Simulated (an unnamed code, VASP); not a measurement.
# NiS2: VASP beside the unnamed code, part 2 of 2

One calculation is typed for both programs; each brings its own data sets. How far apart do they land? The cell is taken from a series of runs on this material, whose earlier steps may have relaxed, scaled, displaced or heated it; both programs get it as it stands.

VASP 6.6.1 and the unnamed code.

So far: The starting structure; VASP: zone-centre phonons, LDA.

**3. The unnamed code: zone-centre phonons, LDA**

Level of this step: the unnamed code beside VASP: Kohn-Sham DFT, plane waves, LDA (unnamed code).

The unnamed code runs on its default PAW (the set named soft_2) files.

The same cell, functional (in two slightly different forms), mesh and smearing now go to the unnamed code, which takes its cutoff from its data sets.

input.yaml reads:

```yaml
crystal:
  lattice:
    - [3.4050762795, 0.0, 0.0]
    - [-1.7025381397, 2.9488825598, 0.0]
    - [0.0, 0.0, 30.0]
  atoms:
    - { symbol: Ni, position: [0.3333333333, 0.6666666667, 0.3333333333] }
    - { symbol: S, position: [0.6666666667, 0.3333333333, 0.3689680748] }
    - { symbol: S, position: [0.6666666667, 0.3333333333, 0.2976985918] }
  periodic: [true, true, false]
kpoints:
  mp_grid: { grid: [18, 18, 1] }
hamiltonian:
  xc: lda
scf:
  occupations: { method: methfessel_paxton, width: 0.15 }
output:
  eigenvalues: true
phonons:
  method: dfpt
```

On the command line:

```console
dft run input.yaml --threads 8 --pin off --max-ram 14336MiB --backend cpu --events-out ev --progress --plain --runs-dir out
```

Numbers of over 12 decimals in the logs are rounded to 6 here.

The log of the run:

```text
Engine: dft, aarch64-unknown-linux-gnu
Pseudopotentials: kind: paw
Pseudopotential: Ni, paw, valence charge 18, recommended cutoff 420 eV (normal), Ni.paw
Pseudopotential: S, paw, valence charge 6, recommended cutoff 420 eV (normal), S.paw
Functional definition: SPW92
  exchange = slater_x
  correlation = pw_c
Crystal: 3 atoms, lattice volume = 301.235 Å³
Basis set: ecut = 420 eV, 5909 PW (Γ), exchange–correlation on 48×48×432 points (8 copies of the dense FFT grid, shifted against one another)
Bands: 19, of which v1, the nominal top of the filled ones, is band 15 counted from 1 (14 counted from 0)
Symmetry: 12 space group operations
k-points: 91 of 324 (irreducible under 2 space group operations, time reversal used)
Non-local potential: Ni, projectors of the file, l = 0: 3, l = 1: 2, l = 2: 3, l = 3: 1
Non-local potential: S, projectors of the file, l = 0: 2, l = 1: 2, l = 2: 2
PAW form: soft (Blöchl's): semilocal exchange-correlation on the pseudo side does not see the compensation charge
PAW frozen core: Ni, regenerated for the run's functional, and the local potential with it (the file was generated under x = pbe(κ = 0.804, μ = 0.219515), c = pbe(β = 0.066725))
PAW frozen core: S, regenerated for the run's functional, and the local potential with it (the file was generated under x = pbe(κ = 0.804, μ = 0.219515), c = pbe(β = 0.066725))
PAW one-centre angular grid: Ni, 590 points (default); XC on 64 Gauss nodes
PAW one-centre angular grid: S, 110 points (default); XC on 64 Gauss nodes
Initial density: superposition of atomic densities (neutral atoms: chi_scale 0, normalization atom), corrected by the library's trained network
Initial wavefunctions: pseudopotential atomic-orbital guess
Functional: x = slater, c = lda
SCF iter   1: F=—  HF=-7512.714752 eV  |F-HF|=—  |Δ(HF+E_count)|=         —  Δρ=9.28e-3  dr2=3.21e-1  ethr=1.77e-3  ⟨swp⟩=12.4  Hψ=14514  notcnv=0
preconditioner: auto → LDOS  [metal: Δε(μ)=0.033 eV  Ē_g=8.666 eV  σ=0.150 eV  W_gap=0.18  n_scr=16 (ndim 8)  ℏωp=10.0 eV  f_vac=0.805  D(μ)=1.60/eV (n_scr^D=8)  β→1.0]
SCF iter   2: F=—  HF=-7512.668466 eV  |F-HF|=—  |Δ(HF+E_count)|=   4.63e-2  S|Δr|=    0.00e0  Δρ=3.36e-3  dr2=2.64e-2  ethr=1.07e-3  ⟨swp⟩=2.1  Hψ=2745  notcnv=0
SCF iter   3: F=—  HF=-7512.677689 eV  |F-HF|=—  |Δ(HF+E_count)|=   9.22e-3  S|Δr|=    0.00e0  Δρ=2.94e-3  dr2=1.74e-2  ethr=8.80e-5  ⟨swp⟩=3.7  Hψ=4068  notcnv=0
SCF iter   4: F=—  HF=-7512.676072 eV  |F-HF|=—  |Δ(HF+E_count)|=   1.62e-3  S|Δr|=    0.00e0  Δρ=9.00e-4  dr2=1.96e-3  ethr=5.80e-5  ⟨swp⟩=2.1  Hψ=2162  notcnv=0
SCF iter   5: F=—  HF=-7512.676139 eV  |F-HF|=—  |Δ(HF+E_count)|=   6.72e-5  S|Δr|=    0.00e0  Δρ=2.20e-4  dr2=1.51e-4  ethr=6.52e-6  ⟨swp⟩=2.6  Hψ=3004  notcnv=0
SCF iter   6: F=—  HF=-7512.676184 eV  |F-HF|=—  |Δ(HF+E_count)|=   4.41e-5  S|Δr|=    0.00e0  Δρ=8.95e-5  dr2=2.81e-5  ethr=5.04e-7  ⟨swp⟩=2.2  Hψ=2742  notcnv=0
SCF iter   7: F=—  HF=-7512.676182 eV  |F-HF|=—  |Δ(HF+E_count)|=   2.01e-6  S|Δr|=    0.00e0  Δρ=5.68e-5  dr2=5.19e-6  ethr=9.36e-8  ⟨swp⟩=2.6  Hψ=3010  notcnv=0
SCF iter   8: F=—  HF=-7512.676181 eV  |F-HF|=—  |Δ(HF+E_count)|=   3.35e-7  S|Δr|=    0.00e0  Δρ=2.95e-6  dr2=4.76e-8  ethr=1.73e-8  ⟨swp⟩=3.0  Hψ=3335  notcnv=0
SCF iter   9: F=—  HF=-7512.676180 eV  |F-HF|=—  |Δ(HF+E_count)|=   9.75e-7  S|Δr|=    0.00e0  Δρ=5.38e-7  dr2=8.86e-10  ethr=1.59e-10  ⟨swp⟩=3.5  Hψ=4174  notcnv=0
SCF iter  10: F=—  HF=-7512.676180 eV  |F-HF|=—  |Δ(HF+E_count)|=   1.22e-8  S|Δr|=    0.00e0  Δρ=3.31e-7  dr2=2.32e-10  ethr=2.95e-12  ⟨swp⟩=3.1  Hψ=3582  notcnv=0
SCF iter  11: F=-7512.676180 eV  HF=-7512.676180 eV  |F-HF|=7.03e-10  |Δ(HF+E_count)|=   3.50e-9  S|Δr|=    0.00e0  Δρ=3.29e-8  dr2=4.44e-12  ethr=1.00e-12  ⟨swp⟩=10.7  Hψ=13846  notcnv=0
SCF 1 converged in 11 iterations: F = -7512.676180 eV  dr2 = 4.44e-12
  greatest PAW one-centre occupation: 1.002 electrons in one spin orbital (limit 2), on the Ni atom at site 0 (counted from 0), in its partial waves of l = 1
DFPT response loops at Γ: preconditioner auto → none (partly filled bands, converged f_vac=0.804); β = 0.50; Broyden in place of MSR1
SCF converged after 11 iterations
Stability not checked: this state was not tested for a lower state beside it, because cold or Methfessel-Paxton smearing, or corrected tetrahedra, fill the levels in a way that the test cannot read (fill_not_monotonic; see scf.lower_state_search)
Free energy (F): -7512.676180 eV
Harris-Foulkes:  -7512.676180 eV  (|F-HF|=7.03e-10)
Internal energy: -7512.677049 eV  (E = F + TS)
E sigma→0 (E₀):  -7512.676397 eV
Entropy (-TS):   0.000869 eV (0.290 meV/atom)
Fermi energy:    -4.112500 eV
--- Per-component energies (eV) ---
  E_band       = -842.652515
  E_kinetic    = 500.593933
  E_local      = -58013.478019  (includes V_loc(G=0)·N_el)
  E_nonlocal   = 701.275468
  E_hartree    = 28397.291821
  E_xc         = -277.218157
  E_vxc        = -285.184915  (∫ρ·V_xc dr)
  E_paw        = -2702.895860  (= ΣΔE_a)
  E_vpaw       = -540.442833  (= ΣTr[D̂ρ^β])
  E_aug_tail   = 0.000428  (compensation charges beyond the density's cutoff)
  E_ewald      = 23881.012821
  E_core_change = 0.740516  (= ΣΔE_core)
  E_smearing   = 0.000869  (= −TS)
  E_closure    = 0.000000  (closes the sum)
  Σ components = -7512.676180   (vs F -7512.676180, Δ=0.00e0)
--- Band table (eV; the first three rows and the last of 91) ---
  k-point 0: bands = [... 11 lower, -6.0103, -4.2274, -3.9759, -3.9759, -3.7707, -3.7707, -1.6188, -0.5030]
  k-point 1: bands = [... 11 lower, -6.0303, -4.2294, -4.1554, -4.0540, -3.8570, -3.7527, -1.3937, -0.4537]
  k-point 2: bands = [... 11 lower, -6.0951, -4.5446, -4.4135, -4.2662, -3.8853, -3.7028, -0.9020, -0.3062]
  k-point 90: bands = [... 11 lower, -6.9942, -6.6035, -6.3405, -5.5850, -3.9706, -2.2699, 0.7385, 2.2576]
--- Phonons (Γ-DFPT): 4 representative perturbations + reference, on 91 of 324 k-points (Σ response iterations 24) ---
  k mesh reduced under 2 symmetry operations, with k and −k counted as one. Each operation leaves every solved perturbation unchanged. A smaller set is not used because it would not reduce the number of displacements times k-points to solve
  ASR residual: 2.570e-5 → 0.000e0 eV/Å²; symmetrization residual: 9.962e-6 eV/Å²
  ASR residual per site (eV/Å²): 2.57e-5 1.93e-5 1.93e-5
  Γ frequencies (cm⁻¹): 0.00 0.00 0.00 178.48 204.91 204.91 261.30 261.30 390.58
  non-analytic LO–TO correction: not included (Born effective charges unavailable; polar crystals: no LO–TO splitting at Γ)
```

It took 54 s on 8 threads of Arm Neoverse V1, shared host; peak memory 2 GiB.

Reading the cycles: dr2 is the Hartree energy of the density residual (eV), the measure of convergence; HF is the Harris–Foulkes estimate of the energy, which meets the free energy F at convergence.

**4. Differences**

Known differences besides the potentials themselves: the unnamed code cuts the interaction across the vacuum, VASP repeats the sheet without a dipole correction; the data sets hold 30 valence electrons in the unnamed code (on its default PAW (the set named soft_2) files) and 22 in VASP; the cutoff is 420 eV in the unnamed code and 600 eV in VASP; VASP's log shows a relativistic correction to its local exchange, the unnamed code's none. Total energies have different zeros and are not compared.

Compared:

```csv
quantity,unnamed code,VASP,difference
optical mode 1 (cm⁻¹),178.5,180.2,-0.97 %
optical mode 2 to 3 (cm⁻¹),204.9,207.9,-1.44 %
optical mode 4 to 5 (cm⁻¹),261.3,260.7,+0.24 %
optical mode 6 (cm⁻¹),390.6,374.8,+4.20 %
```

Modes are paired by rising frequency, not by their patterns, so a pair may set unlike modes beside each other; they are those without the splitting of longitudinal modes. Where the cell holds vacuum, a pressure given here is an average over it and none of the material.

**5. Summary of results**

| Item | Value |
| --- | --- |
| r.m.s. difference of the optical zone-centre modes, each program's sorted by frequency (zone-centre phonons, LDA) | 6.7 cm⁻¹ |
| difference in optical mode 6 (zone-centre phonons, LDA) | +4.2 % |

What this shows: The r.m.s. difference of the optical zone-centre modes, each program's sorted by frequency is 6.7 cm⁻¹ (zone-centre phonons, LDA). The data sets hold unlike numbers of valence electrons (30 in the unnamed code and 22 in VASP), so part of the differences may come from the potentials. Among the rows given in per cent, the largest difference of the zone-centre phonons, LDA pair is in optical mode 6, +4.2 %. Such differences can come from data sets, numerical settings and the points named under the comparisons, not from the functional's error against experiment.

[Lines on the potential files, build, host, timing and source positions are cut from VASP's logs without a mark.]

[Logs are printed without paths, hosts, clocks, repeated set-up lines and the standing remarks that a program may print on its own settings, such as how far it seeks lower states.]

[Hosts, paths, dates, database ids (printed as entryN), source tags and the programs' standing remarks are cut or masked in the printed files.]

[VASP runs that did not converge can be left out without a line of their own.]
